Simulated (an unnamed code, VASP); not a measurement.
## Cu (Cu(331) slab): VASP beside the unnamed code

Wanted: the spread between two codes on one cell, functional and k mesh. Of the first pair: The structure shown is the start of the unnamed-code relaxation below; VASP solves that cell, so the two are compared at the walk's first step.

Method: plane waves, with VASP 6.6.1 beside it; PBE, in the unnamed code.

## (1) Set-up

The cell holds 30 atoms: 30 Cu. Its edges and angles: a = 5.141 Å, b = 5.747 Å, c = 26.675 Å, α = 90.0°, β = 90.0°, γ = 77.1°. It derives from Cu. Slab of Cu cut on (3 3 1), 11.7 A thick, 2 x 1 surface cells, both faces free; (so at first; earlier steps may have moved the atoms). Lattice constants are starting values near those of PBE. Vacuum lies along c.

## (2) the unnamed code: relaxation, PBE

The unnamed code runs on its default PAW (the set named soft_2) files.

The two programs are compared at the cell with which this relaxation starts, whose forces are those of its first step.

File input.yaml:

```yaml
crystal:
  lattice:
    - [5.14067, 0.0, 0.0]
    - [1.28517, 5.60191, 0.0]
    - [0.0, 0.0, 26.67497]
  atoms:
    - { symbol: Cu, position: [0.18421, 0.26316, 0.28116] }
    - { symbol: Cu, position: [0.02632, 0.89474, 0.31242] }
    - { symbol: Cu, position: [0.36842, 0.52632, 0.34369] }
    - { symbol: Cu, position: [0.21053, 0.15789, 0.37495] }
    - { symbol: Cu, position: [0.05263, 0.78947, 0.40621] }
    - { symbol: Cu, position: [0.39474, 0.42105, 0.43747] }
    - { symbol: Cu, position: [0.23684, 0.05263, 0.46874] }
    - { symbol: Cu, position: [0.07895, 0.68421, 0.5] }
    - { symbol: Cu, position: [0.42105, 0.31579, 0.53126] }
    - { symbol: Cu, position: [0.26316, 0.94737, 0.56253] }
    - { symbol: Cu, position: [0.10526, 0.57895, 0.59379] }
    - { symbol: Cu, position: [0.44737, 0.21053, 0.62505] }
    - { symbol: Cu, position: [0.28947, 0.84211, 0.65631] }
    - { symbol: Cu, position: [0.13158, 0.47368, 0.68758] }
    - { symbol: Cu, position: [0.47368, 0.10526, 0.71884] }
    - { symbol: Cu, position: [0.68421, 0.26316, 0.28116] }
    - { symbol: Cu, position: [0.52632, 0.89474, 0.31242] }
    - { symbol: Cu, position: [0.86842, 0.52632, 0.34369] }
    - { symbol: Cu, position: [0.71053, 0.15789, 0.37495] }
    - { symbol: Cu, position: [0.55263, 0.78947, 0.40621] }
    - { symbol: Cu, position: [0.89474, 0.42105, 0.43747] }
    - { symbol: Cu, position: [0.73684, 0.05263, 0.46874] }
    - { symbol: Cu, position: [0.57895, 0.68421, 0.5] }
    - { symbol: Cu, position: [0.92105, 0.31579, 0.53126] }
    - { symbol: Cu, position: [0.76316, 0.94737, 0.56253] }
    - { symbol: Cu, position: [0.60526, 0.57895, 0.59379] }
    - { symbol: Cu, position: [0.94737, 0.21053, 0.62505] }
    - { symbol: Cu, position: [0.78947, 0.84211, 0.65631] }
    - { symbol: Cu, position: [0.63158, 0.47368, 0.68758] }
    - { symbol: Cu, position: [0.97368, 0.10526, 0.71884] }
kpoints:
  mp_grid: { grid: [5, 4, 1] }
hamiltonian:
  xc: pbe
scf:
  occupations: { method: fermi_dirac, width: 0.1 }
output:
  forces: true
relax:
  f_tol: 0.05
  max_steps: 120
```

Started as:

```sh
$ dft run input.yaml --threads 6 --pin off --max-ram 102400MiB --backend cuda --events-out ev --progress --plain --runs-dir out
```

Numbers of over 12 decimals in the logs are rounded to 6 here.

What it wrote:

```text
Warning: the atoms were moved onto the symmetric positions of the space group found under crystal.symmetry.tolerance 1.0e-5 (fractional; no operation is sought that the atoms, as they stand in a round, miss by more than twice it, and no atom is moved by as much as it), and the run uses the moved positions. Before a round's move an operation carried an atom to 5.02e-5 Å from where it should land, the largest such dist [...]
Engine: dft, x86_64-unknown-linux-gnu
Pseudopotentials: kind: paw
Pseudopotential: Cu, paw, valence charge 19, recommended cutoff 420 eV (normal), Cu.paw
Functional definition: PBE
  parameter kappa = 0.804
  parameter beta = 0.066725
  exchange = pbe_x(kappa = kappa, mu = beta*pi^2/3)
  correlation = pbe_c(beta = beta)
device memory: the entry about to start is reckoned to put 16.4 GiB on a device that reports 64.4 GiB free
GPU FFT provider: cuFFT
GPU libraries: cuBLAS 13.8.2, cuFFT 12.4.0, cuSOLVER 12.3.4
Crystal: 30 atoms, lattice volume = 768.174 Å³
Basis set: ecut = 420 eV, 15101 PW (Γ), exchange–correlation on 72×80×360 points (8 copies of the dense FFT grid, shifted against one another)
Bands: 342, of which v1, the nominal top of the filled ones, is band 285 counted from 1 (284 counted from 0)
Symmetry: 4 space group operations
Space group: C2/m (ITA 12), of the structure as read, at distance tolerance 9.2e-5 Å
k-points: 11 of 20
Non-local potential: Cu, projectors of the file, l = 0: 3, l = 1: 2, l = 2: 3, l = 3: 1
PAW form: soft (Blöchl's): semilocal exchange-correlation on the pseudo side does not see the compensation charge
PAW one-centre angular grid: Cu, 590 points (default); XC on 64 Gauss nodes
Initial density: superposition of atomic densities (neutral atoms: chi_scale 0, normalization atom), corrected by the library's trained network
Initial wavefunctions: pseudopotential atomic-orbital guess
GPU buffer pool allocated for 259200 grid points (all kernels)
GPU transforms: local potential and band sums: pruned to the plane-wave sphere, on 36×40×180
Functional: x = pbe(κ = 0.804, μ = 0.219515), c = pbe(β = 0.066725)
SCF iter   1: F=—  HF=-198749.700781 eV  |F-HF|=—  |Δ(HF+E_count)|=         —  Δρ=1.32e-3  dr2=1.69e-1  ethr=1.77e-3  ⟨swp⟩=6.2  Hψ=14501  notcnv=0  defer=295
preconditioner: auto → LDOS  [metal: Δε(μ)=0.039 eV  Ē_g=8.376 eV  σ=0.100 eV  W_gap=0.10  n_scr=230 (ndim 8)  ℏωp=24.3 eV  f_vac=0.496  D(μ)=9.31/eV (n_scr^D=44)  β→1.0]
[...]
SCF 2 converged in 6 iterations: F = -198749.819409 eV  dr2 = 7.41e-6
relax step   2: F+E_penalty+E_count = -198749.81940896 eV  Δ(F+E_penalty+E_count) = -9.968e-2 eV  max|allowed force component| = 3.008e-1 eV/Å  Δτ_max = 0.0600 Å  (6 SCF iters, dr2 threshold 1.50e-5 eV, accepted)
[...]
relax step   3: F+E_penalty+E_count = -198749.88293588 eV  Δ(F+E_penalty+E_count) = -6.353e-2 eV  max|allowed force component| = 3.915e-2 eV/Å  Δτ_max = 0.0866 Å  (9 SCF iters, dr2 threshold 5.66e-6 eV, accepted)
[...]
relax step   4: F+E_penalty+E_count = -198749.88293703 eV  Δ(F+E_penalty+E_count) = -1.151e-6 eV  max|allowed force component| = 3.918e-2 eV/Å  Δτ_max = 0.0000 Å  (4 SCF iters, accepted)
SCF converged after 4 iterations
Free energy (F): -198749.882937 eV
Harris-Foulkes:  -198749.882937 eV  (|F-HF|=8.30e-8)
Internal energy: -198749.576868 eV  (E = F + TS)
E sigma→0 (E₀):  -198749.729903 eV
Entropy (-TS):   -0.306069 eV (-10.202 meV/atom)
Fermi energy:    5.353495 eV
--- Per-component energies (eV) ---
  E_band       = -17210.439967
  E_kinetic    = 8989.578228
  E_local      = -1427003.149750  (includes V_loc(G=0)·N_el)
  E_nonlocal   = 11725.705430
  E_hartree    = 703067.348150
  E_xc         = -2671.970029
  E_vxc        = -3446.717185  (∫ρ·V_xc dr)
  E_paw        = -49916.026541  (= ΣΔE_a)
  E_vpaw       = -13610.490401  (= ΣTr[D̂ρ^β])
  E_aug_tail   = 0.007972  (compensation charges beyond the density's cutoff)
  E_ewald      = 557058.929672
  E_smearing   = -0.306069  (= −TS)
  E_closure    = -0.000000  (closes the sum)
  Σ components = -198749.882937   (vs F -198749.882937, Δ=0.00e0)
--- Forces (eV/Å), atoms counted from 1 ---
  atom   1  Cu     0.00026781    -0.00314882    -0.02940139
  atom   2  Cu     0.00023767     0.00581727    -0.00373443
  atom   3  Cu     0.00046802     0.01315734    -0.00320281
  atom   4  Cu    -0.00054331    -0.00768576     0.03917826
  atom   5  Cu    -0.00086267    -0.00750988     0.00159672
  atom   6  Cu    -0.00029370     0.00067990     0.00048710
  atom   7  Cu    -0.00017527     0.00116452    -0.00121799
  atom   8  Cu    -0.00000000     0.00000000    -0.00000000
  atom   9  Cu     0.00017527    -0.00116452     0.00121799
  atom  10  Cu     0.00029370    -0.00067990    -0.00048710
  atom  11  Cu     0.00086267     0.00750988    -0.00159672
  atom  12  Cu     0.00054331     0.00768576    -0.03917826
  atom  13  Cu    -0.00046802    -0.01315734     0.00320281
  atom  14  Cu    -0.00023767    -0.00581727     0.00373443
  atom  15  Cu    -0.00026781     0.00314882     0.02940139
  atom  16  Cu     0.00026781    -0.00314882    -0.02940139
  atom  17  Cu     0.00023767     0.00581727    -0.00373443
  atom  18  Cu     0.00046802     0.01315734    -0.00320281
  atom  19  Cu    -0.00054331    -0.00768576     0.03917826
  atom  20  Cu    -0.00086267    -0.00750988     0.00159672
  atom  21  Cu    -0.00029370     0.00067990     0.00048710
  atom  22  Cu    -0.00017527     0.00116452    -0.00121799
  atom  23  Cu    -0.00000000     0.00000000    -0.00000000
  atom  24  Cu     0.00017527    -0.00116452     0.00121799
  atom  25  Cu     0.00029370    -0.00067990    -0.00048710
  atom  26  Cu     0.00086267     0.00750988    -0.00159672
  atom  27  Cu     0.00054331     0.00768576    -0.03917826
  atom  28  Cu    -0.00046802    -0.01315734     0.00320281
  atom  29  Cu    -0.00023767    -0.00581727     0.00373443
  atom  30  Cu    -0.00026781     0.00314882     0.02940139
  max |Σ_I F_I| component: 2.60e-18 eV/Å
--- Relaxed structure (4 steps of the walk, 4 accepted, 0 SCFs on fresh bases) ---
  F+E_penalty+E_count = -198749.88293703 eV   max|allowed force component| = 3.918e-2 eV/Å
  atoms:
    - { symbol: Cu, position: [0.184796, 0.260253, 0.286624] }
    - { symbol: Cu, position: [0.026115, 0.895087, 0.313146] }
    - { symbol: Cu, position: [0.366254, 0.533925, 0.342915] }
    - { symbol: Cu, position: [0.209622, 0.160104, 0.376176] }
    - { symbol: Cu, position: [0.052209, 0.789249, 0.406628] }
    - { symbol: Cu, position: [0.394274, 0.422024, 0.437718] }
    - { symbol: Cu, position: [0.236754, 0.052475, 0.468893] }
    - { symbol: Cu, position: [0.078947, 0.684211, 0.500000] }
    - { symbol: Cu, position: [0.421141, 0.315947, 0.531107] }
    - { symbol: Cu, position: [0.263621, 0.946397, 0.562282] }
    - { symbol: Cu, position: [0.105686, 0.579172, 0.593372] }
    - { symbol: Cu, position: [0.448272, 0.208317, 0.623824] }
    - { symbol: Cu, position: [0.291640, 0.834496, 0.657085] }
    - { symbol: Cu, position: [0.131780, 0.473335, 0.686854] }
    - { symbol: Cu, position: [0.473099, 0.108168, 0.713376] }
    - { symbol: Cu, position: [0.684796, 0.260253, 0.286624] }
    - { symbol: Cu, position: [0.526115, 0.895087, 0.313146] }
    - { symbol: Cu, position: [0.866254, 0.533925, 0.342915] }
    - { symbol: Cu, position: [0.709622, 0.160104, 0.376176] }
    - { symbol: Cu, position: [0.552209, 0.789249, 0.406628] }
    - { symbol: Cu, position: [0.894274, 0.422024, 0.437718] }
    - { symbol: Cu, position: [0.736754, 0.052475, 0.468893] }
    - { symbol: Cu, position: [0.578947, 0.684211, 0.500000] }
    - { symbol: Cu, position: [0.921141, 0.315947, 0.531107] }
    - { symbol: Cu, position: [0.763621, 0.946397, 0.562282] }
    - { symbol: Cu, position: [0.605686, 0.579172, 0.593372] }
    - { symbol: Cu, position: [0.948272, 0.208317, 0.623824] }
    - { symbol: Cu, position: [0.791640, 0.834496, 0.657085] }
    - { symbol: Cu, position: [0.631780, 0.473335, 0.686854] }
    - { symbol: Cu, position: [0.973099, 0.108168, 0.713376] }
```

Wall time 11 s (1 × NVIDIA H100 80GB HBM3 with 6 threads of AMD EPYC 7R13 (Zen 3), shared host); peak memory 1.3 GiB.

[end of part 1 of 3]

[Lines on the potential files, build, host, timing and source positions are cut from VASP's logs without a mark.]

[Logs are printed without paths, hosts, clocks, repeated set-up lines and the standing remarks that a program may print on its own settings, such as how far it seeks lower states.]

[Hosts, paths, dates, database ids (printed as entryN), source tags and the programs' standing remarks are cut or masked in the printed files.]

[VASP runs that did not converge can be left out without a line of their own.]
